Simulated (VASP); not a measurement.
Method: LDA (Ceperley-Alder, Perdew-Zunger), VASP's LDA PAW potentials (set 64) (plane waves; VASP).

Input for VASP

**POSCAR**
```
C
1
    3.5708445435     0.0000000000     0.0000000000
    0.0000000000     2.5004460483     0.0000000000
    0.0000000000     0.0000000000     2.4954347892
C
4
Direct
  0.9999732044   0.0000000000   0.0000000000
  0.2500267956   0.0000000000   0.5000000000
  0.4999732044   0.5000000000   0.5000000000
  0.7500267956   0.5000000000   0.0000000000
```

INCAR:
```
# general
SYSTEM              = C
PREC                = Accurate
ENCUT               = 620
LREAL               = .FALSE.
LASPH               = .TRUE.

# electronic loop
EDIFF               = 1E-6
NELM                = 100
ALGO                = Normal

# smearing
ISMEAR              = 0
SIGMA               = 0.05

# ions
IBRION              = 2
NSW                 = 30
ISIF                = 3
EDIFFG              = -0.01

# output
LWAVE               = .FALSE.
LCHARG              = .FALSE.

# other
LATTICE_CONSTRAINTS = .FALSE. .FALSE. .TRUE.
```

File KPOINTS:
```
Automatic mesh
0
Gamma
6 9 9
0 0 0
```

POTCAR, in this order: C (LDA.64 set). Program: vasp_std.

The run wrote:

**OSZICAR**
```
       N       E                     dE             d eps       ncg     rms          rms(c)
DAV:   1     0.312173133159E+02    0.31217E+02   -0.97403E+03  2408   0.151E+03
DAV:   2    -0.397924557070E+02   -0.71010E+02   -0.66099E+02  3484   0.227E+02
DAV:   3    -0.421597388753E+02   -0.23673E+01   -0.23543E+01  3132   0.390E+01
DAV:   4    -0.421807625592E+02   -0.21024E-01   -0.20984E-01  2980   0.416E+00
DAV:   5    -0.421811248411E+02   -0.36228E-03   -0.36212E-03  3040   0.494E-01    0.819E+00
DAV:   6    -0.409356251268E+02    0.12455E+01   -0.87113E-01  2588   0.735E+00    0.475E+00
DAV:   7    -0.405015947357E+02    0.43403E+00   -0.98526E-01  2716   0.792E+00    0.103E+00
DAV:   8    -0.405008479401E+02    0.74680E-03   -0.17511E-02  2972   0.117E+00    0.452E-02
DAV:   9    -0.405008309408E+02    0.16999E-04   -0.22789E-04  2836   0.135E-01    0.241E-02
DAV:  10    -0.405008354916E+02   -0.45508E-05   -0.73331E-06  2996   0.243E-02    0.396E-03
DAV:  11    -0.405008350950E+02    0.39657E-06   -0.91373E-07  2028   0.815E-03
   1 F= -.40500835E+02 E0= -.40500835E+02  d E =-.405008E+02
```

OUTCAR:
```
------------------------ aborting loop because EDIFF is reached ----------------------------------------
  FORCE on cell =-STRESS in cart. coord.  units (eV):
  Direction    XX          YY          ZZ          XY          YZ          ZX
  --------------------------------------------------------------------------------------
  Total       -1.5910511     -0.3247677      0.0029653      0.0000000      0.0000000      0.0000000
  in kB     -114.4089643    -23.3533262      0.2132268      0.0000000      0.0000000      0.0000000
  external PRESSURE =     -45.8496879 kB  Pullay stress =       0.0000000 kB
  volume of cell :       22.28
      direct lattice vectors                 reciprocal lattice vectors
     3.570844543  0.000000000  0.000000000     0.280045795  0.000000000  0.000000000
     0.000000000  2.500446048  0.000000000     0.000000000  0.399928645  0.000000000
     0.000000000  0.000000000  2.495434789     0.000000000  0.000000000  0.400731770
 POSITION                                       TOTAL-FORCE (eV/Angst)
 -----------------------------------------------------------------------------------
      3.57075      0.00000      0.00000        -0.000101     -0.000000     -0.000000
      0.89281      0.00000      1.24772         0.000101      0.000000      0.000000
      1.78533      1.25022      1.24772        -0.000101     -0.000000     -0.000000
      2.67823      1.25022      0.00000         0.000101      0.000000      0.000000
 -----------------------------------------------------------------------------------
    total drift:                                0.000000     -0.000000     -0.000000
  FREE ENERGIE OF THE ION-ELECTRON SYSTEM (eV)
  ---------------------------------------------------
  free  energy   TOTEN  =       -40.5008350950 eV

  energy  without entropy=      -40.5008350950  energy(sigma->0) =      -40.50083509

 reached required accuracy - stopping structural energy minimisation
```
(Selected blocks of OUTCAR.)

The compound is C in the diamond structure. This cell is a film held at an in-plane strain of +1 % and +0 %.
